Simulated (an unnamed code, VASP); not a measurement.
# Al20H3C in two plane-wave programs, part 3 of 3

Aim: how closely do two programs agree when they are given the same cell, functional and k mesh? Of the first pair: The cell is taken from a series of runs on this material, whose earlier steps may have relaxed, scaled, displaced or heated it; both programs get it as it stands.

VASP 6.6.1 and the unnamed code.

So far. Step 4 (Comparison): The forces differ by 5.2 meV/Å r.m.s., which is 12.9 % of the r.m.s. force of 0.040 eV/Å (both taken over all components). Where the cell holds vacuum, a pressure given here is an average over it and none of the material.

### Step 6. VASP: single point, PBE, start cell, pair 2

Level of this step: PBE; plane waves and PAW (H, C, Al) (VASP).

The same cell, functional, mesh and smearing now go to VASP, with its own data sets.

INCAR

```
SYSTEM = Al20H3C
PREC = Accurate
ENCUT = 520
EDIFF = 1E-06
NELM = 120
ISMEAR = -1
SIGMA = 0.05
LREAL = .FALSE.
ALGO = Normal
GGA = PE
NBANDS = 57
LORBIT = 11
LWAVE = .FALSE.
LCHARG = .FALSE.
ISIF = 2
LDIPOL = .TRUE.
IDIPOL = 3
DIPOL = 0.5 0.5 0.502
LVHAR = .TRUE.
LASPH = .TRUE.
GGA_COMPAT = .FALSE.
NELMDL = -8
KPAR = 4
```

POSCAR

```
Al20H3C
1.0
    5.7134227920      0.0000000000      0.0000000000
    0.0000000000      5.7134227920      0.0000000000
    0.0000000000      0.0000000000     24.9900000000
H C Al
3 1 20
Direct
    0.4324644071      0.0000000000      0.6998799520
    0.1633412289      0.1557735054      0.6998799520
    0.1633412289      0.8442264946      0.6998799520
    0.2517398156      0.0000000000      0.6854741897
    0.0000000000      0.0000000000      0.6234493798
    0.4999999307      0.0000000000      0.6234493798
    0.0000000000      0.5000000000      0.6234493798
    0.4999999307      0.5000000000      0.6234493798
    0.2500000529      0.2500000347      0.5426170468
    0.7499999835      0.2500000347      0.5426170468
    0.2500000529      0.7499999653      0.5426170468
    0.7499999835      0.7499999653      0.5426170468
    0.0000000000      0.0000000000      0.4617847139
    0.4999999307      0.0000000000      0.4617847139
    0.0000000000      0.5000000000      0.4617847139
    0.4999999307      0.5000000000      0.4617847139
    0.2500000529      0.2500000347      0.3809523810
    0.7499999835      0.2500000347      0.3809523810
    0.2500000529      0.7499999653      0.3809523810
    0.7499999835      0.7499999653      0.3809523810
    0.0000000000      0.0000000000      0.3001200480
    0.4999999307      0.0000000000      0.3001200480
    0.0000000000      0.5000000000      0.3001200480
    0.4999999307      0.5000000000      0.3001200480
```

KPOINTS

```
Automatic mesh
0
Gamma
6 6 1
0 0 0
```

Potentials, in the order of the species: H, C and Al (PBE family, release 64).

Started as:

```sh
> mpirun -np 4 vasp_std
```

Numbers of over 12 decimals in the logs are rounded to 6 here.

Log:

```text
[banner, memory and clock lines left out]
running    4 mpi-ranks, on    1 nodes
[...]
[... a notice as in an earlier step ...]

 LDA part: xc-table for (Slater+PW92), standard interpolation
 POSCAR, INCAR and KPOINTS ok, starting setup
[...]
entering main loop
       N       E                     dE             d eps       ncg     rms          rms(c)
DAV:   1     0.210131145094E+03    0.21013E+03   -0.20951E+04  1824   0.856E+02
DAV:   2    -0.701243177724E+02   -0.28026E+03   -0.26309E+03  2415   0.154E+02
DAV:   3    -0.948274852843E+02   -0.24703E+02   -0.23958E+02  2472   0.420E+01
DAV:   4    -0.958960172027E+02   -0.10685E+01   -0.10651E+01  2552   0.996E+00
[...]
DAV:  27    -0.902581754467E+02   -0.18608E-04   -0.20824E-06  1771   0.331E-03    0.107E-03
DAV:  28    -0.902581781660E+02   -0.27193E-05   -0.27743E-07  1668   0.159E-03    0.723E-04
DAV:  29    -0.902581782976E+02   -0.13160E-06   -0.18839E-07  1426   0.116E-03
   1 F= -.90258178E+02 E0= -.90215006E+02  d E =-.863455E-01
```

From OUTCAR (step 6):

```text
  Total       -5.6093062     -2.8245060      5.4259114      0.0000000      0.0000000      0.2575196
  in kB      -11.0169339     -5.5474590     10.6567382      0.0000000      0.0000000      0.5057802
  external PRESSURE =      -1.9692183 kB  Pullay stress =       0.0000000 kB

 POSITION                                       TOTAL-FORCE (eV/Angst)
 -----------------------------------------------------------------------------------
      2.47085      0.00000     17.49000         0.281800      0.000000      0.951721
      0.93324      0.89000     17.49000         0.108434      0.524910      0.555071
      0.93324      4.82342     17.49000         0.108434     -0.524910      0.555071
      1.43830      0.00000     17.13000        -0.464654      0.000000     -0.131867
      0.00000      0.00000     15.58000        -0.147440      0.000000     -0.484134
      2.85671      0.00000     15.58000         0.206242      0.000000     -0.748330
      0.00000      2.85671     15.58000        -0.185962      0.000000     -0.204823
      2.85671      2.85671     15.58000         0.123203      0.000000     -0.090733
      1.42836      1.42836     13.56000        -0.021977     -0.087114     -0.065127
      4.28507      1.42836     13.56000        -0.002856      0.132252     -0.143767
      1.42836      4.28507     13.56000        -0.021977      0.087114     -0.065127
      4.28507      4.28507     13.56000        -0.002856     -0.132252     -0.143767
      0.00000      0.00000     11.54000         0.110614      0.000000     -0.029805
      2.85671      0.00000     11.54000        -0.102601      0.000000     -0.026762
[...]
-----------------------------------------------------------------------------------
    total drift:                               -0.000207     -0.000000     -0.000201

  FREE ENERGIE OF THE ION-ELECTRON SYSTEM (eV)
  ---------------------------------------------------
  free  energy   TOTEN  =       -90.2581782976 eV

  energy  without entropy=      -90.1718327756  energy(sigma->0) =      -90.21500554

[... 1 part as in an earlier step ...]

[... 2 further parts left out ...]
[key lines of the parts left out:]
E-fermi :   1.0799
```

### Step 7. Comparison

Forces on 7 of the 24 atoms, those with the largest forces and the largest differences (eV/Å; atoms numbered as in POSCAR):

```csv
atom,"unnamed code x, y, z","VASP x, y, z"
H1,"0.258, 0.001, 0.949","0.282, 0.000, 0.952"
H2,"0.121, 0.503, 0.549","0.108, 0.525, 0.555"
H3,"0.117, -0.509, 0.551","0.108, -0.525, 0.555"
C4,"-0.463, 0.005, -0.113","-0.465, 0.000, -0.132"
Al5,"-0.150, 0.000, -0.486","-0.147, 0.000, -0.484"
Al6,"0.209, 0.000, -0.753","0.206, 0.000, -0.748"
Al7,"-0.186, 0.000, -0.203","-0.186, 0.000, -0.205"
```

The forces differ by 5.3 meV/Å r.m.s., which is 2.4 % of the r.m.s. force of 0.225 eV/Å (both taken over all components). Where the cell holds vacuum, a pressure given here is an average over it and none of the material.

### Step 8. The unnamed code: relaxation, PBE

This run makes the geometry at which the two programs are then compared.

The structure compared here is the end of the unnamed-code relaxation.

This is the run of step 5 again, met here at its other cell.

### Step 9. VASP: single point, PBE, relaxed atoms in a fixed cell, pair 3

The same cell, functional, mesh and smearing now go to VASP, with its own data sets.

INCAR, as its differences from that of step 6:

```diff
@@ -17,3 +17,3 @@
 IDIPOL = 3
-DIPOL = 0.5 0.5 0.502
+DIPOL = 0.5 0.5 0.503
 LVHAR = .TRUE.
```

POSCAR

```
Al20H3C
1.0
    5.7134227920      0.0000000000      0.0000000000
    0.0000000000      5.7134227920      0.0000000000
    0.0000000000      0.0000000000     24.9900000000
H C Al
3 1 20
Direct
    0.6608639876      0.9999985764      0.7264989115
    0.3898531114      0.1563960039      0.7240715888
    0.3898531114      0.8436011489      0.7240715888
    0.4828783554      0.9999985764      0.7098426931
    0.9964405529      0.9999985764      0.6206781199
    0.4975125071      0.9999985764      0.6290869877
    0.9992968752      0.4999985764      0.6246908989
    0.5007785324      0.4999985764      0.6206896421
    0.2503890683      0.2488693019      0.5429446362
    0.7483757608      0.2491808676      0.5426127120
    0.2503890683      0.7511278509      0.5429446362
    0.7483757608      0.7508162852      0.5426127120
    0.0000000000      0.9999985764      0.4617847140
    0.5000000000      0.9999985764      0.4617847140
    0.0000000000      0.4999985764      0.4617847140
    0.5000000000      0.4999985764      0.4617847140
    0.2500000000      0.2499985764      0.3809523810
    0.7500000000      0.2499985764      0.3809523810
    0.2500000000      0.7499985764      0.3809523810
    0.7500000000      0.7499985764      0.3809523810
    0.0000000000      0.9999985764      0.3001200480
    0.5000000000      0.9999985764      0.3001200480
    0.0000000000      0.4999985764      0.3001200480
    0.5000000000      0.4999985764      0.3001200480
```

KPOINTS is that of step 6.

Started as:

```sh
> mpirun -np 4 vasp_std
```

Log:

```text
[... set-up lines as in an earlier step ...]
 entering main loop
       N       E                     dE             d eps       ncg     rms          rms(c)
DAV:   1     0.202841806934E+03    0.20284E+03   -0.20906E+04  1824   0.856E+02
DAV:   2    -0.720904389591E+02   -0.27493E+03   -0.25804E+03  2454   0.151E+02
DAV:   3    -0.957879926396E+02   -0.23698E+02   -0.22963E+02  2416   0.408E+01
DAV:   4    -0.968207153665E+02   -0.10327E+01   -0.10300E+01  2544   0.991E+00
[...]
DAV:  28    -0.909479397459E+02   -0.13770E-04   -0.10210E-06  1679   0.229E-03    0.524E-04
DAV:  29    -0.909479413460E+02   -0.16001E-05   -0.22382E-07  1597   0.126E-03    0.381E-04
DAV:  30    -0.909479414531E+02   -0.10701E-06   -0.63901E-08  1402   0.738E-04
   1 F= -.90947941E+02 E0= -.90906994E+02  d E =-.818959E-01
```

From OUTCAR (step 9):

```text
  Total       -4.3147146     -4.2980890      0.5517543      0.0000000      0.0000000      0.0635415
  in kB       -8.4742970     -8.4416434      1.0836708      0.0000000      0.0000000      0.1247983
  external PRESSURE =      -5.2774232 kB  Pullay stress =       0.0000000 kB

 POSITION                                       TOTAL-FORCE (eV/Angst)
 -----------------------------------------------------------------------------------
      3.77580      5.71341     18.15521         0.023484      0.000000      0.009778
      2.22740      0.89356     18.09455        -0.005100      0.020465      0.006009
      2.22740      4.81985     18.09455        -0.005100     -0.020465      0.006009
      2.75889      5.71341     17.73897        -0.012305      0.000000     -0.017683
      5.69309      5.71341     15.51075         0.008548      0.000000     -0.001683
      2.84250      5.71341     15.72088        -0.004132      0.000000     -0.012366
      5.70941      2.85670     15.61103         0.004119      0.000000      0.003076
      2.86116      2.85670     15.51103        -0.001972      0.000000     -0.002369
      1.43058      1.42190     13.56819         0.000759     -0.001739     -0.002645
      4.27579      1.42368     13.55989         0.001100     -0.000192     -0.000866
      1.43058      4.29151     13.56819         0.000759      0.001739     -0.002645
      4.27579      4.28973     13.55989         0.001100      0.000192     -0.000866
      0.00000      5.71341     11.54000         0.012315      0.000000     -0.031248
      2.85671      5.71341     11.54000        -0.009154      0.000000      0.057776
[...]
-----------------------------------------------------------------------------------
    total drift:                               -0.000264      0.001217     -0.000102

  FREE ENERGIE OF THE ION-ELECTRON SYSTEM (eV)
  ---------------------------------------------------
  free  energy   TOTEN  =       -90.9479414531 eV

  energy  without entropy=      -90.8660455717  energy(sigma->0) =      -90.90699351

[... 2 parts as in an earlier step ...]

[... 1 further part left out ...]
[key lines of the parts left out:]
E-fermi :   0.8604
```

### Step 10. Comparison

Both answers:

```csv
quantity,unnamed code,VASP,difference
"work function, lower of the two faces (eV)",4.26,4.26,0.00
"work function, higher of the two faces (eV)",4.30,4.30,0.00
```

Forces on 10 of the 24 atoms, those with the largest forces and the largest differences (eV/Å; atoms numbered as in POSCAR):

```csv
atom,"unnamed code x, y, z","VASP x, y, z"
H1,"0.001, 0.000, 0.004","0.023, 0.000, 0.010"
H2,"0.007, 0.000, 0.001","-0.005, 0.020, 0.006"
H3,"0.007, 0.000, 0.001","-0.005, -0.020, 0.006"
Al17,"0.012, -0.020, 0.117","0.012, -0.020, 0.117"
Al18,"-0.016, -0.008, 0.117","-0.016, -0.008, 0.118"
Al19,"0.012, 0.020, 0.117","0.012, 0.020, 0.117"
Al20,"-0.016, 0.008, 0.117","-0.016, 0.008, 0.118"
Al22,"-0.004, 0.000, -0.090","-0.004, 0.000, -0.089"
Al23,"-0.006, 0.000, -0.140","-0.006, 0.000, -0.139"
Al24,"0.008, 0.000, -0.085","0.008, 0.000, -0.084"
```

The forces differ by 5.1 meV/Å r.m.s., which is 13.2 % of the r.m.s. force of 0.039 eV/Å (both taken over all components). Where the cell holds vacuum, a pressure given here is an average over it and none of the material.

### Step 11. Summary of results

| Quantity | Value |
| --- | --- |
| r.m.s. force difference (single point, PBE, pair 1) | 5.2 meV/Å |
| r.m.s. force difference (single point, PBE, start cell, pair 2) | 2.4 % of the r.m.s. force |
| r.m.s. force difference (single point, PBE, relaxed atoms in a fixed cell, pair 3) | 5.1 meV/Å |

In words: The r.m.s. force difference is 2.4 % of the r.m.s. force (single point, PBE, start cell, pair 2), within the 3 % picked in this series as the mark of a large difference. Pairs 1 and 3 hold one cell, so they aren't independent. How closely two codes agree says nothing of how well the functional describes the real material.

[Lines on the potential files, build, host, timing and source positions are cut from VASP's logs without a mark.]

[Logs are printed without paths, hosts, clocks, repeated set-up lines and the standing remarks that a program may print on its own settings, such as how far it seeks lower states.]

[Hosts, paths, dates, database ids (printed as entryN), source tags and the programs' standing remarks are cut or masked in the printed files.]

[VASP runs that did not converge can be left out without a line of their own.]
